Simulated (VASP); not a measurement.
# CoCl2 (P-3m1) in VASP: single point with r2SCAN+U

Aim: the single point of CoCl2 with r2SCAN+U.

Everything below comes from runs of VASP 6.6.1. Logs are shortened: lines on timing, memory, paths and dates and some standing lists are left out, and cuts for length are marked.

### 1 The crystal as given

Symmetry: P-3m1, No. 164, trigonal system. The conventional cell has a = 3.642 Å, b = 3.642 Å, c = 5.876 Å, α = 90.00°, β = 90.00°, γ = 120.00°. Around Co (site symmetry -3m) lie 6 Cl at 2.57 Å. Cl (site symmetry 3m) has 3 Co at 2.57 Å as nearest neighbours.

The cell comes from a database or a generator and needn't be the stable form of this composition.

### 2 Single point, r2SCAN+U, collinear spin, twin_end start

The input, POSCAR:

```
CoCl2
1.0
    3.6423535900      0.0000000000      0.0000000000
   -1.8211768000      3.1543707400      0.0000000000
    0.0000000000      0.0000000000      5.8758723000
Co Cl
1 2
Direct
    0.0000000000      0.0000000000      0.0000000000
    0.3333333333      0.6666666667      0.2520000000
    0.6666666667      0.3333333333      0.7480000000
```

The input, INCAR.step1:

```
SYSTEM = CoCl2
PREC     = Accurate       ! precision mode
ENCUT    = 520            ! plane-wave cutoff, eV
ISMEAR   = 0              ! smearing method
SIGMA    = 0.05           ! smearing width, eV
LREAL    = .FALSE.        ! projectors in reciprocal space
LASPH    = .TRUE.         ! aspherical terms in the spheres
NELM     = 150            ! most SCF steps
ISPIN    = 2              ! spin polarisation
MAGMOM   = 1.21 -0.08 -0.08 ! initial moments
LMAXMIX  = 4              ! l up to which the mixer works
LDAU     = .TRUE.         ! DFT+U
LDAUTYPE = 2            
LDAUL    = 2 -1           ! shell
LDAUU    = 2.5 0          ! U, eV
LDAUJ    = 0 0          
NBANDS   = 22             ! bands
GGA      = PE             ! functional
ALGO     = Normal         ! electronic algorithm
EDIFF    = 1E-4           ! SCF threshold, eV
LWAVE    = .TRUE.         ! write WAVECAR
LCHARG   = .FALSE.        ! write CHGCAR
```

The input, INCAR.step2:

```
SYSTEM = CoCl2
PREC     = Accurate       ! precision mode
ENCUT    = 520            ! plane-wave cutoff, eV
EDIFF    = 1E-6           ! SCF threshold, eV
ISMEAR   = 0              ! smearing method
SIGMA    = 0.05           ! smearing width, eV
LREAL    = .FALSE.        ! projectors in reciprocal space
LASPH    = .TRUE.         ! aspherical terms in the spheres
NELM     = 150            ! most SCF steps
ALGO     = Normal         ! electronic algorithm
ISIF     = 2              ! what is computed and relaxed
LWAVE    = .FALSE.        ! write WAVECAR
LCHARG   = .TRUE.         ! write CHGCAR
ISPIN    = 2              ! spin polarisation
MAGMOM   = 1.21 -0.08 -0.08 ! initial moments
LORBIT   = 11             ! projections on sites
LMAXMIX  = 4              ! l up to which the mixer works
LDAU     = .TRUE.         ! DFT+U
LDAUTYPE = 2            
LDAUL    = 2 -1           ! shell
LDAUU    = 2.5 0          ! U, eV
LDAUJ    = 0 0          
LDAUPRINT= 1            
METAGGA  = R2SCAN         ! meta-GGA
LMIXTAU  = .TRUE.       
LELF     = .TRUE.         ! ELF
LVHAR    = .TRUE.       
NBANDS   = 22             ! bands
ISTART   = 1
```

The input, KPOINTS:

```
regular mesh
0
G
  6 6 3
  0 0 0
```

Potentials or basis: VASP PAW PBE potentials, release 64 (Co, Cl).

Launch:

```console
> cat potpaw_PBE.64/Co/POTCAR potpaw_PBE.64/Cl/POTCAR > POTCAR
> cp INCAR.step1 INCAR
> mpirun -np 1 vasp_std > vasp.out
> cp INCAR.step2 INCAR
> mpirun -np 1 vasp_std > vasp.out
```

OUTCAR:

```text
SYSTEM = CoCl2
   PREC = Accurate
   ENCUT = 520
   EDIFF = 1E-6
   ISMEAR = 0
   LREAL = .FALSE.
   LASPH = .TRUE.
   NELM = 150
   ISIF = 2
   ISPIN = 2
   LORBIT = 11
   METAGGA = R2SCAN
   ISTART = 1

 ion  position               nearest neighbor table
   1  0.000  0.000  0.000-   3 2.57   2 2.57   3 2.57   2 2.57   2 2.57   3 2.57
   2  0.333  0.667  0.252-   1 2.57   1 2.57   1 2.57
   3  0.667  0.333  0.748-   1 2.57   1 2.57   1 2.57

  LATTYP: Found a hexagonal cell.
 ALAT       =     3.6423535900
 C/A-ratio  =     1.6132075469

  Lattice vectors:

 A1 = (   3.6423535900,   0.0000000000,   0.0000000000)
 A2 = (  -1.8211768000,   3.1543707400,   0.0000000000)
 A3 = (   0.0000000000,   0.0000000000,   5.8758723000)

Analysis of symmetry for initial positions (statically):
=====================================================================
 Subroutine PRICEL returns:
 Original cell was already a primitive cell.

 Routine SETGRP: Setting up the symmetry group for a
 hexagonal supercell.

 Subroutine GETGRP returns: Found 12 space group operations
 (whereof 12 operations were pure point group operations)
 out of a pool of 24 trial point group operations.

The static configuration has the point symmetry D_3d.

Analysis of symmetry for dynamics (positions and initial velocities):
=====================================================================
 Subroutine PRICEL returns:
 Original cell was already a primitive cell.

 Routine SETGRP: Setting up the symmetry group for a
 hexagonal supercell.

 Subroutine GETGRP returns: Found 12 space group operations
 (whereof 12 operations were pure point group operations)
 out of a pool of 24 trial point group operations.

The dynamic configuration has the point symmetry D_3d.

Analysis of structural, dynamic, and magnetic symmetry:
=====================================================================
 Subroutine PRICEL returns:
 Original cell was already a primitive cell.

 Routine SETGRP: Setting up the symmetry group for a
 hexagonal supercell.

 Subroutine GETGRP returns: Found 12 space group operations
 (whereof 12 operations were pure point group operations)
 out of a pool of 24 trial point group operations.

The overall configuration has the point symmetry D_3d.

 Subroutine INISYM returns: Found 12 space group operations
 (whereof 12 operations are pure point group operations),
 and found     1 'primitive' translations

----------------------------------------------------------------------------------------

                                     Primitive cell

  volume of cell :      67.5099

  direct lattice vectors                    reciprocal lattice vectors
     3.642353590  0.000000000  0.000000000     0.274547755  0.158510220  0.000000000
    -1.821176800  3.154370740  0.000000000     0.000000000  0.317020440  0.000000000
     0.000000000  0.000000000  5.875872300     0.000000000  0.000000000  0.170187497

  length of vectors
     3.642353590  3.642353594  5.875872300     0.317020440  0.317020440  0.170187497

  position of ions in fractional coordinates (direct lattice)
     0.000000000  0.000000000  0.000000000
     0.333333333  0.666666667  0.252000000
     0.666666667  0.333333333  0.748000000

  ion indices of the primitive-cell ions
   primitive index   ion index
                 1           1
                 2           2
                 3           3

----------------------------------------------------------------------------------------

 KPOINTS: regular mesh

Automatic generation of k-mesh.
 Grid dimensions read from file:
 generate k-points for:    6    6    3

 Generating k-lattice:

  Cartesian coordinates                     Fractional coordinates (reciprocal lattice)
[... 58 lines left out ...]
   ISIF   =      2    stress and relaxation
   ISYM   =      2    0-nonsym 1-usesym 2-fastsym
   POTIM  = 0.5000    time-step for ionic-motion
   TEBEG  =    0.0;   TEEND  =   0.0 temperature during run
   PSTRESS=    0.0 pullay stress
   NELECT =      23.0000    total number of electrons
   NUPDOWN=      -1.0000    fix difference up-down
   EMIN   =  10.00;   EMAX   =-10.00  energy-range for DOS
   EFERMI =   0.00;   METHOD = LEGACY
   ISMEAR =     0;   SIGMA  =   0.05  broadening in eV -4-tet -1-fermi 0-gaus
   EFERMI_NEDOS =   21; number of points for ismear=-14 and -15
   IALGO  =     38    algorithm
   IMIX   =      4    mixing-type and parameters
     AMIX     =   0.40;   BMIX     =  1.00
     AMIX_MAG =   1.60;   BMIX_MAG =  1.00
  volume/ion in A,a.u.               =      22.50       151.86
  Fermi-wavevector in a.u.,A,eV,Ry     =   1.143392  2.160697 17.787504  1.307345
  Thomas-Fermi vector in A             =   2.280087
   LORBIT       =     11    0 simple, 1 ext, 2 COOP (PROOUT), +10 PAW based schemes
 LDA+U is selected, type is set to LDAUTYPE =  2
   angular momentum for each species LDAUL =     2   -1
   U (eV)           for each species LDAUU =   2.5  0.0
   J (eV)           for each species LDAUJ =   0.0  0.0
   METAGGA = R2SCAN    functional components
   LHFCALC =     F    Hartree Fock is set to
   AEXX    =    0.0000 exact exchange contribution
   IVDW    =     0    specifies the selected vdW correction
   LEPSILON=     F    determine dielectric tensor
   LRPA    =     F    only Hartree local field effects (RPA)
 spin polarized calculation
 Gauss-broadening in eV      SIGMA  =   0.05
  energy-cutoff  :      520.00
  volume of cell :       67.51
 maximum number of plane-waves:      1834
 NGX is ok and might be reduce to    28
   NGX = 13   NGY = 13   NGZ = 21

atom =   1  type =  1  l = 2

 onsite density matrix

spin component  1

  0.9699 -0.0000  0.0000 -0.0122 -0.0000
 -0.0000  0.9775 -0.0000 -0.0000 -0.0122
  0.0000 -0.0000  0.9649 -0.0000  0.0000
 -0.0122 -0.0000 -0.0000  0.9775  0.0000
 -0.0000 -0.0122  0.0000  0.0000  0.9699

spin component  2

  0.4423  0.0000  0.0000  0.4189 -0.0000
  0.0000  0.6121  0.0000 -0.0000  0.4189
  0.0000  0.0000  0.0181  0.0000  0.0000
  0.4189 -0.0000  0.0000  0.6121 -0.0000
 -0.0000  0.4189  0.0000 -0.0000  0.4423

 occupancies and eigenvectors

  o =  0.0181  v =  0.0000  0.0000  0.0000  0.0000  0.0000 -0.0000  0.0000  1.0000  0.0000 -0.0000      0.0000  0.0000  0.0000  0.0000  0.0000  0.0000  0.0000  0.0000  0.0000  0.0000
  o =  0.0998  v =  0.0000  0.0000  0.0000  0.0000  0.0000 -0.6209  0.3781 -0.0000  0.5076 -0.4624      0.0000  0.0000  0.0000  0.0000  0.0000  0.0000  0.0000  0.0000  0.0000  0.0000
  o =  0.0998  v =  0.0000  0.0000  0.0000  0.0000  0.0000 -0.4624 -0.5076 -0.0000  0.3781  0.6209      0.0000  0.0000  0.0000  0.0000  0.0000  0.0000  0.0000  0.0000  0.0000  0.0000
  o =  0.9546  v =  0.0000  0.0000  0.0000  0.0000  0.0000 -0.5076 -0.4624 -0.0000 -0.6209 -0.3781      0.0000  0.0000  0.0000  0.0000  0.0000  0.0000  0.0000  0.0000  0.0000  0.0000
  o =  0.9546  v =  0.0000  0.0000  0.0000  0.0000  0.0000  0.3781 -0.6209  0.0000  0.4624 -0.5076      0.0000  0.0000  0.0000  0.0000  0.0000  0.0000  0.0000  0.0000  0.0000  0.0000
  o =  0.9610  v =  0.6454  0.3546 -0.0000  0.4761  0.4807  0.0000  0.0000  0.0000  0.0000  0.0000      0.0000  0.0000  0.0000  0.0000  0.0000  0.0000  0.0000  0.0000  0.0000  0.0000
  o =  0.9610  v =  0.4807 -0.4761 -0.0000  0.3546 -0.6454  0.0000  0.0000  0.0000  0.0000  0.0000      0.0000  0.0000  0.0000  0.0000  0.0000  0.0000  0.0000  0.0000  0.0000  0.0000
  o =  0.9649  v =  0.0000  0.0000  1.0000  0.0000  0.0000  0.0000  0.0000  0.0000  0.0000  0.0000      0.0000  0.0000  0.0000  0.0000  0.0000  0.0000  0.0000  0.0000  0.0000  0.0000
  o =  0.9864  v = -0.4761  0.4807 -0.0000  0.6454 -0.3546  0.0000  0.0000  0.0000  0.0000  0.0000      0.0000  0.0000  0.0000  0.0000  0.0000  0.0000  0.0000  0.0000  0.0000  0.0000
  o =  0.9864  v =  0.3546  0.6454  0.0000 -0.4807 -0.4761  0.0000  0.0000  0.0000  0.0000  0.0000      0.0000  0.0000  0.0000  0.0000  0.0000  0.0000  0.0000  0.0000  0.0000  0.0000

 number of electron      23.0000000 magnetization       3.0000001

 Free energy of the ion-electron system (eV)
  ---------------------------------------------------
  ext. energy  EPLUGINS =         0.00000000
  ---------------------------------------------------
  free energy    TOTEN  =       -27.44808366 eV

  energy without entropy =      -27.44808366  energy(sigma->0) =      -27.44808366

 E-fermi :   1.0370     XC(G=0):  -9.4908

 val. band max:        0.7667478214   @ k =   0.0000   0.0000   0.3333
 cond. band min:       3.9758298657   @ k =   0.0000   0.0000   0.0000
 fundamental gap:      3.2090820443
 Fermi energy:         1.0370099615

 spin component 1

 k-point     1 :       0.0000    0.0000    0.0000
  band No.  band energies     occupation
      1     -13.8536      1.00000
      2     -13.1108      1.00000
      3      -4.0517      1.00000
      4      -3.8335      1.00000
      5      -3.8334      1.00000
      6      -2.3510      1.00000
[... 414 lines left out ...]
     21      14.7940      0.00000
     22      16.7119      0.00000
 Fermi energy:         1.0370099615

 spin component 2

 k-point     1 :       0.0000    0.0000    0.0000
  band No.  band energies     occupation
      1     -13.7091      1.00000
      2     -12.9603      1.00000
      3      -2.8296      1.00000
      4      -0.5285      1.00000
      5      -0.5285      1.00000
      6      -0.4089      1.00000
[... 414 lines left out ...]
     21      15.2943      0.00000
     22      17.0062      0.00000

------------------------ aborting loop because EDIFF is reached ----------------------------------------

  FORCE on cell =-STRESS in cart. coord.  units (eV):
  Direction    XX          YY          ZZ          XY          YZ          ZX
  --------------------------------------------------------------------------------------
  -------------------------------------------------------------------------------------
  Total       -2.2503236     -2.2503236     -3.1126926      0.0000000      0.0000000     -0.0000000
  in kB      -53.4057923    -53.4057923    -73.8719609      0.0000001      0.0000000     -0.0000000
  external PRESSURE =     -60.2278485 kB  Pullay stress =       0.0000000 kB

 VOLUME and BASIS-vectors are now :
 -----------------------------------------------------------------------------
  energy-cutoff  :      520.00
  volume of cell :       67.51
      direct lattice vectors                 reciprocal lattice vectors
     3.642353590  0.000000000  0.000000000     0.274547755  0.158510220  0.000000000
    -1.821176800  3.154370740  0.000000000     0.000000000  0.317020440  0.000000000
     0.000000000  0.000000000  5.875872300     0.000000000  0.000000000  0.170187497

 POSITION                                       TOTAL-FORCE (eV/Angst)
 -----------------------------------------------------------------------------------
      0.00000      0.00000      0.00000        -0.000000      0.000000      0.000000
     -0.00000      2.10291      1.48072        -0.000000      0.000000     -1.255164
      1.82118      1.05146      4.39515         0.000000     -0.000000      1.255164
 -----------------------------------------------------------------------------------
    total drift:                                0.000000     -0.000000     -0.000000

  FREE ENERGIE OF THE ION-ELECTRON SYSTEM (eV)
  ---------------------------------------------------
  free  energy   TOTEN  =       -27.4480836588 eV

  energy  without entropy=      -27.4480836588  energy(sigma->0) =      -27.44808366

 total charge

# of ion       s       p       d       tot
------------------------------------------
    1        0.254   0.244   6.972   7.470
    2        1.608   3.532   0.000   5.140
    3        1.608   3.532   0.000   5.140
--------------------------------------------------
tot          3.471   7.308   6.972  17.751

 magnetization (x)

# of ion       s       p       d       tot
------------------------------------------
    1        0.024   0.015   2.732   2.770
    2        0.006   0.081   0.000   0.087
    3        0.006   0.081   0.000   0.087
--------------------------------------------------
tot          0.036   0.177   2.732   2.944
```

Run time: 2 min. Hardware: 1 thread of Intel Xeon Platinum 8488C (Sapphire Rapids), shared host; peak memory 0.25 GiB.

What came out:

| Item | Value |
| --- | --- |
| Free energy | -27.4481 eV |
| Pressure | -6.0 GPa |
| Largest force | 1.255 eV/Å |
| Band gap on the k mesh | 3.21 eV, indirect (least direct gap 3.22 eV) |
| Net moment | 3.00 μB per cell |
| Site moments | Co +2.77; Cl +0.09 μB |
| Valence electrons inside the program's atomic spheres | Co 7.47; Cl 5.14 |

Forces in eV/Å, atoms in the order of the input:
```
Co   0.000  0.000  0.000
Cl   0.000  0.000 -1.255
Cl   0.000  0.000  1.255
```

Levels at points of the mesh, in eV from the valence-band top:
Spin up:
```
           k point  band 9  band 10  band 11  band 12  band 13  band 14  band 15  band 16  band 17  band 18
(0.00, 0.00, 0.00)   -0.49    -0.49    -0.37    -0.10    -0.10     4.95     7.42    10.75    10.75    12.37
(0.50, 0.00, 0.00)   -2.33    -2.04    -1.55    -0.49    -0.02     6.18     8.02     9.12    10.56    10.84
```
Spin down:
```csv
k point,band 6,band 7,band 8,band 9,band 10,band 11,band 12,band 13,band 14,band 15
"(0.00, 0.00, 0.00)",-1.18,-1.18,-0.35,-0.35,-0.21,3.21,3.91,3.91,5.48,7.69
"(0.50, 0.00, 0.00)",-1.87,-1.42,-1.36,-1.02,-0.19,3.31,3.90,4.05,6.93,8.29
```

Eigenvalues of the final occupation matrices:
| site | spin | trace | eigenvalues |
| --- | --- | --- | --- |
| site 1 d | 1 | 4.86 | 0.96 0.96 0.96 0.99 0.99 |
| site 1 d | 2 | 2.13 | 0.02 0.10 0.10 0.95 0.95 |

Caveat: the PAW data sets were made with another functional, which shifts forces and pressure a little; an odd mesh through Γ misses points on the zone boundary, where band edges often lie; a cell with one magnetic atom can't hold antiferromagnetic order, which such compounds often take. The state reached can hang on the start; a lower one may exist.
